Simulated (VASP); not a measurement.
# RbSbSe3 (Pm-3m) in VASP: single point with PBE

Aim: the single point of RbSbSe3 with PBE.

Everything below comes from runs of VASP 6.6.1. Logs are shortened: lines on timing, memory, paths and dates and some standing lists are left out, and cuts for length are marked.

## 1. The cell of the first run

Symmetry: Pm-3m, No. 221, cubic system. The conventional cell has a = 5.416 Å, b = 5.416 Å, c = 5.416 Å, α = 90.00°, β = 90.00°, γ = 90.00°. Rb (site symmetry m-3m) has 12 Se at 3.83 Å and 8 Sb at 4.69 Å within 5.0 Å. Sb (site symmetry m-3m) has 6 Se at 2.71 Å within 3.6 Å. Within 3.6 Å of Se (site symmetry 4/mmm) lie 2 Sb at 2.71 Å.

## 2. Single point, PBE

File INCAR:

```
SYSTEM = RbSbSe3
PREC = Accurate
ENCUT = 500
EDIFF = 1E-6
ISMEAR = 0
SIGMA = 0.05
LREAL = .False.
LASPH = .True.
NELM = 120
ALGO = Normal
ISIF = 2
LWAVE = .False.
LCHARG = .False.
GGA = PE
NBANDS = 24
GGA_COMPAT = .False.
```

File KPOINTS:

```
regular mesh
0
Gamma
  4 4 4
  0 0 0
```

File POSCAR:

```
RbSbSe3
1.0
    5.4164843032      0.0000000000      0.0000000000
    0.0000000000      5.4164843032      0.0000000000
    0.0000000000      0.0000000000      5.4164843032
Rb Sb Se
1 1 3
Direct
    0.0000000000      0.0000000000      0.0000000000
    0.5000000000      0.5000000000      0.5000000000
    0.5000000000      0.5000000000      0.0000000000
    0.5000000000      0.0000000000      0.5000000000
    0.0000000000      0.5000000000      0.5000000000
```

Potentials or basis: VASP PAW PBE potentials, release 64 (Rb_sv, Sb, Se).

Launch:

```bash
cat potpaw_PBE.64/Rb_sv/POTCAR potpaw_PBE.64/Sb/POTCAR potpaw_PBE.64/Se/POTCAR > POTCAR
mpirun -np 1 vasp_std > vasp.out
```

OUTCAR:

```text
SYSTEM = RbSbSe3
   PREC = Accurate
   ENCUT = 500
   EDIFF = 1E-6
   ISMEAR = 0
   LREAL = .False.
   LASPH = .True.
   NELM = 120
   ISIF = 2
   GGA = PE

 ion  position               nearest neighbor table
   1  0.000  0.000  0.000-   3 3.83   4 3.83   5 3.83   4 3.83   5 3.83   3 3.83   5 3.83   5 3.83
                             3 3.83   4 3.83   4 3.83   3 3.83   2 4.69   2 4.69   2 4.69   2 4.69
   2  0.500  0.500  0.500-   3 2.71   4 2.71   5 2.71   3 2.71   4 2.71   5 2.71   1 4.69   1 4.69
                             1 4.69   1 4.69   1 4.69   1 4.69   1 4.69   1 4.69
   3  0.500  0.500  0.000-   2 2.71   2 2.71   1 3.83   1 3.83   1 3.83   1 3.83
   4  0.500  0.000  0.500-   2 2.71   2 2.71   1 3.83   1 3.83   1 3.83   1 3.83
   5  0.000  0.500  0.500-   2 2.71   2 2.71   1 3.83   1 3.83   1 3.83   1 3.83

  LATTYP: Found a simple cubic cell.
 ALAT       =     5.4164843032

  Lattice vectors:

 A1 = (   5.4164843032,   0.0000000000,   0.0000000000)
 A2 = (   0.0000000000,   5.4164843032,   0.0000000000)
 A3 = (   0.0000000000,   0.0000000000,   5.4164843032)

Analysis of symmetry for initial positions (statically):
=====================================================================
 Subroutine PRICEL returns:
 Original cell was already a primitive cell.

 Routine SETGRP: Setting up the symmetry group for a
 simple cubic supercell.

 Subroutine GETGRP returns: Found 48 space group operations
 (whereof 48 operations were pure point group operations)
 out of a pool of 48 trial point group operations.

The static configuration has the point symmetry O_h .

Analysis of symmetry for dynamics (positions and initial velocities):
=====================================================================
 Subroutine PRICEL returns:
 Original cell was already a primitive cell.

 Routine SETGRP: Setting up the symmetry group for a
 simple cubic supercell.

 Subroutine GETGRP returns: Found 48 space group operations
 (whereof 48 operations were pure point group operations)
 out of a pool of 48 trial point group operations.

The dynamic configuration has the point symmetry O_h .

 Subroutine INISYM returns: Found 48 space group operations
 (whereof 48 operations are pure point group operations),
 and found     1 'primitive' translations

----------------------------------------------------------------------------------------

                                     Primitive cell

  volume of cell :     158.9105

  direct lattice vectors                    reciprocal lattice vectors
     5.416484303  0.000000000  0.000000000     0.184621600  0.000000000  0.000000000
     0.000000000  5.416484303  0.000000000     0.000000000  0.184621600  0.000000000
     0.000000000  0.000000000  5.416484303     0.000000000  0.000000000  0.184621600

  length of vectors
     5.416484303  5.416484303  5.416484303     0.184621600  0.184621600  0.184621600

  position of ions in fractional coordinates (direct lattice)
     0.000000000  0.000000000  0.000000000
     0.500000000  0.500000000  0.500000000
     0.500000000  0.500000000  0.000000000
     0.500000000  0.000000000  0.500000000
     0.000000000  0.500000000  0.500000000

  ion indices of the primitive-cell ions
   primitive index   ion index
                 1           1
                 2           2
                 3           3
                 4           4
                 5           5

----------------------------------------------------------------------------------------

 KPOINTS: regular mesh

Automatic generation of k-mesh.
 Grid dimensions read from file:
 generate k-points for:    4    4    4

 Generating k-lattice:

  Cartesian coordinates                     Fractional coordinates (reciprocal lattice)
     0.046155400  0.000000000  0.000000000     0.250000000  0.000000000  0.000000000
     0.000000000  0.046155400  0.000000000     0.000000000  0.250000000  0.000000000
     0.000000000  0.000000000  0.046155400     0.000000000  0.000000000  0.250000000

  Length of vectors
     0.046155400  0.046155400  0.046155400

  Shift w.r.t. Gamma in fractional coordinates (k-lattice)
     0.000000000  0.000000000  0.000000000

 Subroutine IBZKPT returns following result:
 ===========================================

 Found     10 irreducible k-points:

 Following reciprocal coordinates:
            Coordinates               Weight
  0.000000  0.000000  0.000000      1.000000
  0.250000  0.000000  0.000000      6.000000
  0.500000  0.000000  0.000000      3.000000
  0.250000  0.250000  0.000000     12.000000
  0.500000  0.250000  0.000000     12.000000
  0.500000  0.500000  0.000000      3.000000
  0.250000  0.250000  0.250000      8.000000
  0.500000  0.250000  0.250000     12.000000
  0.500000  0.500000  0.250000      6.000000
  0.500000  0.500000  0.500000      1.000000
   k-points           NKPTS =     10   k-points in BZ     NKDIM =     10   number of bands    NBANDS=     24
   number of dos      NEDOS =    301   number of ions     NIONS =      5
   total plane-waves  NPLWV =  64000
   dimension x,y,z NGX =    40 NGY =   40 NGZ =   40
   dimension x,y,z NGXF=    80 NGYF=   80 NGZF=   80
   ions per type =               1   1   3
   NGX,Y,Z   is equivalent  to a cutoff of  12.28, 12.28, 12.28 a.u.
   NGXF,Y,Z  is equivalent  to a cutoff of  24.55, 24.55, 24.55 a.u.
 SYSTEM =  RbSbSe3
   PREC   = accura    normal or accurate (medium, high low for compatibility)
   ISTART =      0    job   : 0-new  1-cont  2-samecut
   ICHARG =      2    charge: 1-file 2-atom 10-const
   ISPIN  =      1    spin polarized calculation?
   LNONCOLLINEAR =      F non collinear calculations
   LSORBIT =      F    spin-orbit coupling
   LASPH  =      T    aspherical Exc in radial PAW
   ENCUT  =  500.0 eV  36.75 Ry    6.06 a.u.   9.88  9.88  9.88*2*pi/ulx,y,z
   NELM   =    120;   NELMIN=  2; NELMDL= -5     # of ELM steps
   EDIFF  = 0.1E-05   stopping-criterion for ELM
   LREAL  =      F    real-space projection
   EDIFFG = 0.1E-04   stopping-criterion for IOM
   NSW    =      0    number of steps for IOM
   IBRION =     -1    ionic relax: 0-MD 1-quasi-New 2-CG
   NFREE  =      0    steps in history (QN), initial steepest desc. (CG)
   ISIF   =      2    stress and relaxation
   ISYM   =      2    0-nonsym 1-usesym 2-fastsym
   POTIM  = 0.5000    time-step for ionic-motion
   TEBEG  =    0.0;   TEEND  =   0.0 temperature during run
   PSTRESS=    0.0 pullay stress
   NELECT =      32.0000    total number of electrons
   NUPDOWN=      -1.0000    fix difference up-down
   EMIN   =  10.00;   EMAX   =-10.00  energy-range for DOS
   EFERMI =   0.00;   METHOD = LEGACY
   ISMEAR =     0;   SIGMA  =   0.05  broadening in eV -4-tet -1-fermi 0-gaus
   EFERMI_NEDOS =   21; number of points for ismear=-14 and -15
   IALGO  =     38    algorithm
   IMIX   =      4    mixing-type and parameters
     AMIX     =   0.40;   BMIX     =  1.00
     AMIX_MAG =   1.60;   BMIX_MAG =  1.00
  volume/ion in A,a.u.               =      31.78       214.48
  Fermi-wavevector in a.u.,A,eV,Ry     =   0.959564  1.813313 12.527745  0.920763
  Thomas-Fermi vector in A             =   2.088771
   LORBIT       =      0    0 simple, 1 ext, 2 COOP (PROOUT), +10 PAW based schemes
   GGA     = PE    functional components
   LHFCALC =     F    Hartree Fock is set to
   AEXX    =    0.0000 exact exchange contribution
   IVDW    =     0    specifies the selected vdW correction
   LEPSILON=     F    determine dielectric tensor
   LRPA    =     F    only Hartree local field effects (RPA)
 non-spin polarized calculation
 Gauss-broadening in eV      SIGMA  =   0.05
  energy-cutoff  :      500.00
  volume of cell :      158.91
 maximum number of plane-waves:      4076
 NGX is ok and might be reduce to    40
   NGX = 19   NGY = 19   NGZ = 19

 number of electron      32.0000003 magnetization

 Free energy of the ion-electron system (eV)
  ---------------------------------------------------
  ext. energy  EPLUGINS =         0.00000000
  ---------------------------------------------------
  free energy    TOTEN  =       -16.98059244 eV

  energy without entropy =      -16.97511558  energy(sigma->0) =      -16.97785401

 E-fermi :   1.7865     XC(G=0):  -8.4478

 val. band max:        1.7602647265   @ k =   0.2500   0.2500   0.2500
 cond. band min:       1.9149301371   @ k =   0.5000   0.2500   0.2500
 fundamental gap:      0.1546654106
 Fermi energy:         1.7865359489

 k-point     1 :       0.0000    0.0000    0.0000
  band No.  band energies     occupation
      1     -23.8832      2.00000
      2     -11.6994      2.00000
      3      -9.5632      2.00000
      4      -9.5632      2.00000
      5      -7.9924      2.00000
      6      -7.9924      2.00000
[... 16 lines left out ...]
     23       6.9565      0.00000
     24       9.0398      0.00000

 k-point     2 :       0.2500    0.0000    0.0000
  band No.  band energies     occupation
      1     -23.8829      2.00000
      2     -11.5386      2.00000
      3      -9.8295      2.00000
      4      -9.5579      2.00000
      5      -7.9875      2.00000
      6      -7.9875      2.00000
[... 16 lines left out ...]
     23       7.6751      0.00000
     24       7.7310      0.00000

 k-point     3 :       0.5000    0.0000    0.0000
  band No.  band energies     occupation
      1     -23.8825      2.00000
      2     -11.3129      2.00000
      3     -10.1567      2.00000
      4      -9.5526      2.00000
      5      -7.9826      2.00000
      6      -7.9826      2.00000
[... 16 lines left out ...]
     23       8.5266      0.00000
     24       8.7384      0.00000

 k-point     4 :       0.2500    0.2500    0.0000
  band No.  band energies     occupation
      1     -23.8825      2.00000
      2     -11.3637      2.00000
      3      -9.8953      2.00000
      4      -9.7177      2.00000
      5      -7.9833      2.00000
      6      -7.9745      2.00000
[... 16 lines left out ...]
     23       8.0477      0.00000
     24       8.0782      0.00000

 k-point     5 :       0.5000    0.2500    0.0000
  band No.  band energies     occupation
      1     -23.8822      2.00000
      2     -11.1047      2.00000
      3     -10.1626      2.00000
      4      -9.7678      2.00000
      5      -7.9790      2.00000
      6      -7.9757      2.00000
[... 16 lines left out ...]
     23       8.6654      0.00000
     24       8.8151      0.00000

 k-point     6 :       0.5000    0.5000    0.0000
  band No.  band energies     occupation
      1     -23.8819      2.00000
      2     -10.7354      2.00000
      3     -10.1686      2.00000
      4     -10.1686      2.00000
      5      -7.9754      2.00000
      6      -7.9620      2.00000
[... 16 lines left out ...]
     23       9.1647      0.00000
     24       9.5549      0.00000

 k-point     7 :       0.2500    0.2500    0.2500
  band No.  band energies     occupation
      1     -23.8822      2.00000
      2     -11.1792      2.00000
      3      -9.8798      2.00000
      4      -9.8798      2.00000
      5      -7.9857      2.00000
      6      -7.9857      2.00000
[... 16 lines left out ...]
     23       7.8500      0.00000
     24       8.5408      0.00000

 k-point     8 :       0.5000    0.2500    0.2500
  band No.  band energies     occupation
      1     -23.8819      2.00000
      2     -10.8931      2.00000
      3     -10.1551      2.00000
      4      -9.8639      2.00000
      5      -8.0067      2.00000
      6      -8.0013      2.00000
[... 16 lines left out ...]
     23       8.5492      0.00000
     24       8.9983      0.00000

 k-point     9 :       0.5000    0.5000    0.2500
  band No.  band energies     occupation
      1     -23.8816      2.00000
      2     -10.5018      2.00000
      3     -10.1477      2.00000
      4     -10.1477      2.00000
      5      -7.9980      2.00000
      6      -7.9908      2.00000
[... 16 lines left out ...]
     23       8.5598      0.00000
     24       8.7403      0.00000

 k-point    10 :       0.5000    0.5000    0.5000
  band No.  band energies     occupation
      1     -23.8814      2.00000
      2     -10.1262      2.00000
      3     -10.1262      2.00000
      4     -10.1262      2.00000
      5      -8.7323      2.00000
      6      -8.0203      2.00000
[... 16 lines left out ...]
     23       8.2147      0.00000
     24       8.2147      0.00000

------------------------ aborting loop because EDIFF is reached ----------------------------------------

  FORCE on cell =-STRESS in cart. coord.  units (eV):
  Direction    XX          YY          ZZ          XY          YZ          ZX
  --------------------------------------------------------------------------------------
  -------------------------------------------------------------------------------------
  Total        0.0273371      0.0273371      0.0273371     -0.0000000      0.0000000     -0.0000000
  in kB        0.2756201      0.2756201      0.2756201     -0.0000000      0.0000000     -0.0000000
  external PRESSURE =       0.2756201 kB  Pullay stress =       0.0000000 kB

 VOLUME and BASIS-vectors are now :
 -----------------------------------------------------------------------------
  energy-cutoff  :      500.00
  volume of cell :      158.91
      direct lattice vectors                 reciprocal lattice vectors
     5.416484303  0.000000000  0.000000000     0.184621600  0.000000000  0.000000000
     0.000000000  5.416484303  0.000000000     0.000000000  0.184621600  0.000000000
     0.000000000  0.000000000  5.416484303     0.000000000  0.000000000  0.184621600

 POSITION                                       TOTAL-FORCE (eV/Angst)
 -----------------------------------------------------------------------------------
      0.00000      0.00000      0.00000         0.000000      0.000000      0.000000
      2.70824      2.70824      2.70824         0.000000      0.000000      0.000000
      2.70824      2.70824      0.00000         0.000000      0.000000      0.000000
      2.70824      0.00000      2.70824         0.000000      0.000000      0.000000
      0.00000      2.70824      2.70824         0.000000      0.000000      0.000000
 -----------------------------------------------------------------------------------
    total drift:                                0.000000     -0.000000     -0.000000

  FREE ENERGIE OF THE ION-ELECTRON SYSTEM (eV)
  ---------------------------------------------------
  free  energy   TOTEN  =       -16.9805924394 eV

  energy  without entropy=      -16.9751155843  energy(sigma->0) =      -16.97785401
```

Run time: 32 s. Hardware: 1 thread of Intel Xeon 8481C, shared host; peak memory 0.25 GiB.

What came out:

| Property | Result |
| --- | --- |
| Free energy | -16.9806 eV |
| Pressure | 0.0 GPa |
| Band gap on the k mesh | zero (bands 16 and 17 overlap by 0.99 eV) |

Caveat: spin-orbit coupling is left out, which moves the levels of the heavy elements.

The gap in the log of VASP goes by the Fermi energy; the results here count the filled bands.